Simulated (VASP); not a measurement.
Input:

```
CELL_PARAMETERS angstrom
      4.33000     2.16500     2.16500
      2.16500     4.33000     2.16500
      2.16500     2.16500     4.33000
ATOMIC_POSITIONS crystal
  Fe 0.00000 0.00000 0.00000
  Fe 0.50000 0.50000 0.50000
  O  0.25000 0.25000 0.25000
  O  0.75000 0.75000 0.75000
```
Starting moments (μB, in the order of the record's atoms Fe Fe O O): 4.0 -4.0 0.0 0.0.

The numbers are results of PBE GGA, VASP's PBE PAW potentials (set 64) (plane waves; VASP), not measurements. Settings: 400 eV cut-off, 5×5×5 Γ-centred mesh, Fermi-Dirac smearing of 0.020 eV, potentials Fe O.

At this cut-off the stress carries a Pulay error, which pulls relaxed volumes low. Energy and stress use the plane-wave basis of the starting cell.

### Question
The ions, cell shape and volume are relaxed. Give the cell that the relaxation ends in.

### Answer

```
CELL_PARAMETERS angstrom
      4.41181     2.36709     2.36709
      2.36709     4.41181     2.36709
      2.36709     2.36709     4.41181
ATOMIC_POSITIONS crystal
  Fe 0.00000 0.00000 0.00000
  Fe 0.50000 0.50000 0.50000
  O  0.25000 0.25000 0.25000
  O  0.75000 0.75000 0.75000
```
Space group R-3m (166), at a tolerance of 0.03 Å. The cell ends with 0.00 μB, on the sites 3.40 -3.40 0.00 0.00 μB.

### Question
How do energy and volume change from the first to the last step?

### Answer
The energy (σ→0) changes by -37.5 meV/atom and the volume by -5.8 %, in 9 ionic steps.

The structure is a typed FeO crystal (Fm-3m). This run relaxes it. It ends in space group R-3m. Symmetry was kept, so distortions that lower it aren't found. The k-mesh is coarse (spacing up to 0.51 per Å, 2π included), so the numbers may not be converged in it. The run is one of a series of settings (EDIFFG = -0.01, IBRION = 2, ISIF = 3, NSW = 50 against the base run), some of them coarse on purpose.
